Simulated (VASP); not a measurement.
Calculation: r2SCAN meta-GGA, VASP's PBE PAW potentials (set 64) (plane waves; VASP).

Gaps are without spin-orbit coupling.

* **volume per atom**: 19.12 Å^3/atom
* **band gap (over mesh and band path)**: 0.96 eV
* **smallest direct gap (over mesh and band path)**: 0.96 eV
* **Hill bulk modulus**: 59.5 GPa
* **Hill shear modulus**: 10.5 GPa

Question: Which relaxed crystal gives these values?
A. BaF2, Fm-3m (225)
B. CaF2, Fm-3m (225)
C. CsBr, Pm-3m (221)
D. CuCl, F-43m (216)

Answer: D, CuCl, F-43m (216)
